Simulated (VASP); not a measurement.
Level of theory: PBE GGA, VASP's PBE PAW potentials (set 64) (plane waves; VASP 6.6.1).

VASP input:

### KPOINTS
```
K-points
0
gamma
 12 12 12
0 0 0
```

INCAR:
```
ALGO = Normal
EDIFF = 1E-8
ENCUT = 520
GGA = PE
ISMEAR = 0
LASPH = .TRUE.
LCHARG = .FALSE.
LEPSILON = .TRUE.
LREAL = .FALSE.
LWAVE = .FALSE.
NELM = 100
PREC = Accurate
SIGMA = 0.01
SYSTEM = BN
```

**POSCAR**
```
BN
1.0
  0.0000000000   1.8005513795   1.8005513795
  1.8005513795   0.0000000000   1.8005513795
  1.8005513795   1.8005513795   0.0000000000
B N
1 1
Cart
  0.0000000000   0.0000000000   0.0000000000
  0.9002756898   0.9002756898   0.9002756898
```

POTCAR, in this order: B N (PBE.64 set). Program: vasp_std.

Output

**OUTCAR**
```


 HEAD OF MICROSCOPIC STATIC DIELECTRIC TENSOR (INDEPENDENT PARTICLE, excluding Hartree and local field effects)
 ------------------------------------------------------
           4.687177     0.000000    -0.000000
          -0.000000     4.687177     0.000000
           0.000000     0.000000     4.687177
 ------------------------------------------------------

 MACROSCOPIC STATIC DIELECTRIC TENSOR (including local field effects in DFT)
 ------------------------------------------------------
           4.594329     0.000000     0.000000
          -0.000000     4.594329     0.000000
           0.000000    -0.000000     4.594329
 ------------------------------------------------------

 PIEZOELECTRIC TENSOR (including local field effects)  for field in x, y, z        (e  Angst)
          XX          YY          ZZ          XY          YZ          ZX
  --------------------------------------------------------------------------------
  x     0.00000     0.00000    -0.00000     0.00000    -0.75673     0.00000
  y     0.00000     0.00000     0.00000     0.00000     0.00000    -0.75673
  z    -0.00000    -0.00000     0.00000    -0.75673     0.00000     0.00000

 PIEZOELECTRIC TENSOR (including local field effects)  for field in x, y, z        (C/m^2)
          XX          YY          ZZ          XY          YZ          ZX
  --------------------------------------------------------------------------------
  x     0.00000     0.00000    -0.00000     0.00000    -1.03850     0.00000
  y     0.00000     0.00000     0.00000     0.00000     0.00000    -1.03850
  z    -0.00000    -0.00000     0.00000    -1.03850     0.00000     0.00000

 BORN EFFECTIVE CHARGES (including local field effects) (in |e|, cummulative output)
 ---------------------------------------------------------------------------------
 ion    1
    1     1.90184     0.00000     0.00000
    2     0.00000     1.90184     0.00000
    3     0.00000     0.00000     1.90184
 ion    2
    1    -1.90184     0.00000     0.00000
    2     0.00000    -1.90184     0.00000
    3     0.00000     0.00000    -1.90184
```
(Selected blocks of OUTCAR.)

The compound is BN in the zinc blende structure. This cell is one point of a volume scan, at 0.98 of the reference volume.
